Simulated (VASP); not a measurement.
# Sb2Ru (P-3m1) in VASP: a series of runs

Sb2Ru is run at these levels: PBEsol; tasks: single point.

Everything below comes from runs of VASP 6.6.1. Logs are shortened: lines on timing, memory, paths and dates and some standing lists are left out, and cuts for length are marked.

## (1) The cell of the first run

Symmetry: P-3m1, No. 164, trigonal system. Conventional cell: a = 3.555 Å, b = 3.555 Å, c = 5.931 Å, α = 90.00°, β = 90.00°, γ = 120.00°. Within 3.6 Å of Ru (site symmetry -3m) lie 6 Sb at 2.66 Å and 6 Ru at 3.55 Å. Sb (site symmetry 3m) has 3 Ru at 2.66 Å and 9 Sb at 3.28 to 3.55 Å within 3.6 Å.

## (2) Single point, PBEsol (21.64 Å³/atom)

Input file INCAR:

```
ALGO = Fast
EDIFF = 1E-6
ENCUT = 520
GGA = PS
ISIF = 2
ISMEAR = 0
LASPH = True
LCHARG = True
LELF = True
LREAL = False
LVHAR = True
LWAVE = False
NBANDS = 19
NELM = 100
PREC = Accurate
SIGMA = 0.05
```

Input file KPOINTS:

```
k-points
0
Gamma
  10 10 6
```

Input file POSCAR:

```
Sb2Ru
1.0
    3.5549956232      0.0000000000      0.0000000000
   -1.7774978116      3.0787165201      0.0000000000
    0.0000000000      0.0000000000      5.9307715492
Ru Sb
1 2
Direct
    0.0000000000      0.0000000000      0.0000000000
    0.3333333333      0.6666666667      0.2842618831
    0.6666666667      0.3333333333      0.7157381169
```

Potentials or basis: VASP PAW PBE potentials, release 64 (Ru_pv, Sb).

Started as:

```sh
$ cat potpaw_PBE.64/Ru_pv/POTCAR potpaw_PBE.64/Sb/POTCAR > POTCAR
$ mpirun -np 1 vasp_std > vasp.out
```

OUTCAR:

```text
EDIFF = 1E-6
   ENCUT = 520
   GGA = PS
   ISIF = 2
   ISMEAR = 0
   LASPH = True
   LREAL = False
   NELM = 100
   PREC = Accurate

 ion  position               nearest neighbor table
   1  0.000  0.000  0.000-   2 2.66   3 2.66   3 2.66   2 2.66   3 2.66   2 2.66
   2  0.333  0.667  0.284-   1 2.66   1 2.66   1 2.66   3 3.28   3 3.28   3 3.28
   3  0.667  0.333  0.716-   1 2.66   1 2.66   1 2.66   2 3.28   2 3.28   2 3.28

  LATTYP: Found a hexagonal cell.
 ALAT       =     3.5549956232
 C/A-ratio  =     1.6682922225

  Lattice vectors:

 A1 = (   3.5549956232,   0.0000000000,   0.0000000000)
 A2 = (  -1.7774978116,   3.0787165201,   0.0000000000)
 A3 = (   0.0000000000,   0.0000000000,   5.9307715492)

Analysis of symmetry for initial positions (statically):
=====================================================================
 Subroutine PRICEL returns:
 Original cell was already a primitive cell.

 Routine SETGRP: Setting up the symmetry group for a
 hexagonal supercell.

 Subroutine GETGRP returns: Found 12 space group operations
 (whereof 12 operations were pure point group operations)
 out of a pool of 24 trial point group operations.

The static configuration has the point symmetry D_3d.

Analysis of symmetry for dynamics (positions and initial velocities):
=====================================================================
 Subroutine PRICEL returns:
 Original cell was already a primitive cell.

 Routine SETGRP: Setting up the symmetry group for a
 hexagonal supercell.

 Subroutine GETGRP returns: Found 12 space group operations
 (whereof 12 operations were pure point group operations)
 out of a pool of 24 trial point group operations.

The dynamic configuration has the point symmetry D_3d.

 Subroutine INISYM returns: Found 12 space group operations
 (whereof 12 operations are pure point group operations),
 and found     1 'primitive' translations

----------------------------------------------------------------------------------------

                                     Primitive cell

  volume of cell :      64.9112

  direct lattice vectors                    reciprocal lattice vectors
     3.554995623  0.000000000  0.000000000     0.281294299  0.162405339  0.000000000
    -1.777497812  3.078716520  0.000000000     0.000000000  0.324810678  0.000000000
     0.000000000  0.000000000  5.930771549     0.000000000  0.000000000  0.168612126

  length of vectors
     3.554995623  3.554995623  5.930771549     0.324810678  0.324810678  0.168612126

  position of ions in fractional coordinates (direct lattice)
     0.000000000  0.000000000  0.000000000
     0.333333333  0.666666667  0.284261883
     0.666666667  0.333333333  0.715738117

  ion indices of the primitive-cell ions
   primitive index   ion index
                 1           1
                 2           2
                 3           3

----------------------------------------------------------------------------------------

 KPOINTS: k-points

Automatic generation of k-mesh.
 Grid dimensions read from file:
 generate k-points for:   10   10    6

 Generating k-lattice:

  Cartesian coordinates                     Fractional coordinates (reciprocal lattice)
     0.028129430  0.016240534  0.000000000     0.100000000  0.000000000  0.000000000
     0.000000000  0.032481068  0.000000000     0.000000000  0.100000000  0.000000000
     0.000000000  0.000000000  0.028102021     0.000000000  0.000000000  0.166666667

  Length of vectors
     0.032481068  0.032481068  0.028102021

  Shift w.r.t. Gamma in fractional coordinates (k-lattice)
     0.000000000  0.000000000  0.000000000

 Subroutine IBZKPT returns following result:
 ===========================================

 Found     72 irreducible k-points:

 Following reciprocal coordinates:
            Coordinates               Weight
  0.000000  0.000000  0.000000      1.000000
  0.100000 -0.000000  0.000000      6.000000
  0.200000 -0.000000  0.000000      6.000000
  0.300000  0.000000  0.000000      6.000000
  0.400000  0.000000  0.000000      6.000000
  0.500000  0.000000  0.000000      3.000000
[... 16 lines left out ...]
  0.000000  0.400000  0.166667      6.000000
  0.500000  0.000000  0.166667      6.000000
 [... further k-points ...]
   k-points           NKPTS =     72   k-points in BZ     NKDIM =     72   number of bands    NBANDS=     19
   number of dos      NEDOS =    301   number of ions     NIONS =      3
   total plane-waves  NPLWV =  37632
   dimension x,y,z NGX =    28 NGY =   28 NGZ =   48
   dimension x,y,z NGXF=    56 NGYF=   56 NGZF=   96
   ions per type =               1   2
   NGX,Y,Z   is equivalent  to a cutoff of  13.09, 13.09, 13.45 a.u.
   NGXF,Y,Z  is equivalent  to a cutoff of  26.19, 26.19, 26.91 a.u.
 SYSTEM =  unknown system
   PREC   = accura    normal or accurate (medium, high low for compatibility)
   ISTART =      0    job   : 0-new  1-cont  2-samecut
   ICHARG =      2    charge: 1-file 2-atom 10-const
   ISPIN  =      1    spin polarized calculation?
   LNONCOLLINEAR =      F non collinear calculations
   LSORBIT =      F    spin-orbit coupling
   LASPH  =      T    aspherical Exc in radial PAW
   ENCUT  =  520.0 eV  38.22 Ry    6.18 a.u.   6.61  6.61 11.03*2*pi/ulx,y,z
   NELM   =    100;   NELMIN=  2; NELMDL= -5     # of ELM steps
   EDIFF  = 0.1E-05   stopping-criterion for ELM
   LREAL  =      F    real-space projection
   EDIFFG = 0.1E-04   stopping-criterion for IOM
   NSW    =      0    number of steps for IOM
   IBRION =     -1    ionic relax: 0-MD 1-quasi-New 2-CG
   NFREE  =      0    steps in history (QN), initial steepest desc. (CG)
   ISIF   =      2    stress and relaxation
   ISYM   =      2    0-nonsym 1-usesym 2-fastsym
   POTIM  = 0.5000    time-step for ionic-motion
   TEBEG  =    0.0;   TEEND  =   0.0 temperature during run
   PSTRESS=    0.0 pullay stress
   NELECT =      24.0000    total number of electrons
   NUPDOWN=      -1.0000    fix difference up-down
   EMIN   =  10.00;   EMAX   =-10.00  energy-range for DOS
   EFERMI =   0.00;   METHOD = LEGACY
   ISMEAR =     0;   SIGMA  =   0.05  broadening in eV -4-tet -1-fermi 0-gaus
   EFERMI_NEDOS =   21; number of points for ismear=-14 and -15
   IALGO  =     68    algorithm
   IMIX   =      4    mixing-type and parameters
     AMIX     =   0.40;   BMIX     =  1.00
     AMIX_MAG =   1.60;   BMIX_MAG =  1.00
  volume/ion in A,a.u.               =      21.64       146.01
  Fermi-wavevector in a.u.,A,eV,Ry     =   1.175002  2.220432 18.784606  1.380630
  Thomas-Fermi vector in A             =   2.311390
   LORBIT       =      0    0 simple, 1 ext, 2 COOP (PROOUT), +10 PAW based schemes
   GGA     = PS    functional components
   LHFCALC =     F    Hartree Fock is set to
   AEXX    =    0.0000 exact exchange contribution
   IVDW    =     0    specifies the selected vdW correction
   LEPSILON=     F    determine dielectric tensor
   LRPA    =     F    only Hartree local field effects (RPA)
 non-spin polarized calculation
 RMM-DIIS sequential band-by-band and
 Gauss-broadening in eV      SIGMA  =   0.05
  energy-cutoff  :      520.00
  volume of cell :       64.91
 maximum number of plane-waves:      1798
 NGX is ok and might be reduce to    28
   NGX = 13   NGY = 13   NGZ = 23

 number of electron      23.9999996 magnetization

 Free energy of the ion-electron system (eV)
  ---------------------------------------------------
  ext. energy  EPLUGINS =         0.00000000
  ---------------------------------------------------
  free energy    TOTEN  =       -19.14760018 eV

  energy without entropy =      -19.14488009  energy(sigma->0) =      -19.14624013

 E-fermi :   9.4444     XC(G=0): -11.2650

 val. band max:        9.4350395709   @ k =   0.4000   0.0000   0.5000
 cond. band min:       9.4446934620   @ k =   0.2000  -0.0000   0.3333
 fundamental gap:      0.0096538912
 Fermi energy:         9.4443745464

 k-point     1 :       0.0000    0.0000    0.0000
  band No.  band energies     occupation
      1     -32.8907      2.00000
      2     -32.7188      2.00000
      3     -32.7188      2.00000
      4      -3.0457      2.00000
      5       0.1354      2.00000
      6       3.3048      2.00000
[... 11 lines left out ...]
     18      17.9797      0.00000
     19      17.9799      0.00000

 k-point     2 :       0.1000   -0.0000    0.0000
  band No.  band energies     occupation
      1     -32.8897      2.00000
      2     -32.7234      2.00000
      3     -32.7199      2.00000
      4      -2.8869      2.00000
      5       0.2028      2.00000
      6       3.4848      2.00000
[... 11 lines left out ...]
     18      17.5280      0.00000
     19      18.4222      0.00000

 k-point     3 :       0.2000   -0.0000    0.0000
  band No.  band energies     occupation
      1     -32.8871      2.00000
      2     -32.7353      2.00000
      3     -32.7227      2.00000
      4      -2.4189      2.00000
      5       0.3850      2.00000
      6       3.9994      2.00000
[... 11 lines left out ...]
     18      17.4950      0.00000
     19      18.1062      0.00000

 k-point     4 :       0.3000    0.0000    0.0000
  band No.  band energies     occupation
      1     -32.8838      2.00000
      2     -32.7499      2.00000
      3     -32.7262      2.00000
      4      -1.6721      2.00000
      5       0.6047      2.00000
      6       4.7429      2.00000
[... 407 lines left out ...]
     18      16.3166      0.00000
     19      17.0492      0.00000

 k-point    23 :       0.0000    0.4000    0.1667
  band No.  band energies     occupation
      1     -32.8812      2.00000
      2     -32.7618      2.00000
      3     -32.7290      2.00000
      4      -0.7583      2.00000
      5       0.8347      2.00000
      6       3.9992      2.00000
[... 11 lines left out ...]
     18      15.9638      0.00000
     19      17.5609      0.00000

 k-point    24 :       0.5000    0.0000    0.1667
  band No.  band energies     occupation
      1     -32.8802      2.00000
      2     -32.7663      2.00000
      3     -32.7301      2.00000
      4      -0.0491      2.00000
      5       0.5184      2.00000
      6       3.6507      2.00000
[... 11 lines left out ...]
     18      16.2277      0.00000
     19      17.5826      0.00000

 [... further k-points ...]

------------------------ aborting loop because EDIFF is reached ----------------------------------------

  FORCE on cell =-STRESS in cart. coord.  units (eV):
  Direction    XX          YY          ZZ          XY          YZ          ZX
  --------------------------------------------------------------------------------------
  -------------------------------------------------------------------------------------
  Total       -0.7021017     -0.7021017     -0.7148197      0.0000000      0.0000000      0.0000000
  in kB      -17.3296829    -17.3296829    -17.6435980      0.0000000      0.0000000      0.0000000
  external PRESSURE =     -17.4343212 kB  Pullay stress =       0.0000000 kB

 VOLUME and BASIS-vectors are now :
 -----------------------------------------------------------------------------
  energy-cutoff  :      520.00
  volume of cell :       64.91
      direct lattice vectors                 reciprocal lattice vectors
     3.554995623  0.000000000  0.000000000     0.281294299  0.162405339  0.000000000
    -1.777497812  3.078716520  0.000000000     0.000000000  0.324810678  0.000000000
     0.000000000  0.000000000  5.930771549     0.000000000  0.000000000  0.168612126

 POSITION                                       TOTAL-FORCE (eV/Angst)
 -----------------------------------------------------------------------------------
      0.00000      0.00000      0.00000        -0.000000      0.000000      0.000000
     -0.00000      2.05248      1.68589         0.000000      0.000000     -0.014212
      1.77750      1.02624      4.24488        -0.000000     -0.000000      0.014212
 -----------------------------------------------------------------------------------
    total drift:                               -0.000000      0.000000     -0.000000

  FREE ENERGIE OF THE ION-ELECTRON SYSTEM (eV)
  ---------------------------------------------------
  free  energy   TOTEN  =       -19.1476001778 eV

  energy  without entropy=      -19.1448800893  energy(sigma->0) =      -19.14624013
```

Wall time 2.3 min (1 thread of Oxide Virtual Turin-like, shared host); peak memory 0.21 GiB.

Results:

```yaml
Free_energy: -19.1476 eV
Pressure: -1.7 GPa
Largest_force: 0.014 eV/Å
Band_gap_on_the_k_mesh: zero (bands 12 and 13 overlap by 3.80 eV)
```

Forces on the atoms (eV/Å):
```
Ru   0.000  0.000  0.000
Sb   0.000  0.000 -0.014
Sb   0.000  0.000  0.014
```

Levels at points of the mesh, in eV from the Fermi level:
```csv
k point,band 9,band 10,band 11,band 12,band 13,band 14,band 15,band 16
"(0.00, 0.00, 0.00)",-1.58,-1.52,-1.52,3.47,3.47,3.55,4.12,4.12
"(0.50, 0.00, 0.00)",-2.76,-2.31,-1.06,-0.52,-0.32,0.46,1.90,5.04
"(0.00, 0.00, 0.50)",-2.32,-1.53,-1.53,1.30,2.54,2.54,5.50,5.50
"(0.50, 0.00, 0.50)",-3.05,-2.15,-0.52,0.16,0.95,1.18,2.51,4.53
```

Caveat: the PAW data sets were made with another functional, which shifts forces and pressure a little; spin-orbit coupling is left out, which moves the levels of the heavy elements.

## (3) Single point, PBEsol (22.06 Å³/atom)

This run uses another cell than the first one, of 22.06 Å³/atom.

Input file INCAR:

```
PREC = Accurate
ENCUT = 520
EDIFF = 1E-6
ISMEAR = 0
SIGMA = 0.05
LREAL = F
LASPH = T
NELM = 60
ALGO = Fast
ISIF = 2
LWAVE = F
LCHARG = F
GGA = PS
NBANDS = 19
```

Input file KPOINTS:

```
Automatic mesh
0
Gamma
  10 10 6
```

Input file POSCAR:

```
Sb2Ru
1.0
    3.5796422765      0.0000000000      0.0000000000
   -1.7898211382      3.1000611479      0.0000000000
    0.0000000000      0.0000000000      5.9640770663
Ru Sb
1 2
Direct
    0.0000000000      0.0000000000      0.0000000000
    0.3333333333      0.6666666667      0.2818018378
    0.6666666667      0.3333333333      0.7181981622
```

Potentials or basis: VASP PAW PBE potentials, release 64 (Ru_pv, Sb).

Started as:

```sh
$ cat potpaw_PBE.64/Ru_pv/POTCAR potpaw_PBE.64/Sb/POTCAR > POTCAR
$ mpirun -np 1 vasp_std > vasp.out
```

It took 2.4 min on 1 thread of Oxide Virtual Turin-like, shared host; peak memory 0.21 GiB.

The run converged. Its results:

```yaml
Free_energy: -19.1285 eV
Pressure: -3.2 GPa
Largest_force: 0.011 eV/Å
Band_gap_on_the_k_mesh: zero (bands 12 and 13 overlap by 3.67 eV)
```

Forces in eV/Å, atoms in the order of the input:
```
Ru   0.000  0.000  0.000
Sb   0.000  0.000 -0.011
Sb   0.000  0.000  0.011
```

Levels at points of the mesh, in eV from the Fermi level:
```csv
k point,band 8,band 9,band 10,band 11,band 12,band 13,band 14,band 15,band 16,band 17
"(0.00, 0.00, 0.00)",-2.74,-1.49,-1.47,-1.47,3.40,3.40,3.45,4.13,4.13,6.13
"(0.50, 0.00, 0.00)",-3.24,-2.71,-2.26,-1.02,-0.51,-0.27,0.43,1.92,4.97,5.48
"(0.00, 0.00, 0.50)",-2.69,-2.20,-1.48,-1.48,1.24,2.53,2.53,5.43,5.43,6.99
"(0.50, 0.00, 0.50)",-3.14,-2.98,-2.05,-0.51,0.14,0.91,1.13,2.57,4.58,4.69
```

Caveat: the cell stands under tension; the PAW data sets were made with another functional, which shifts forces and pressure a little; spin-orbit coupling is left out, which moves the levels of the heavy elements.
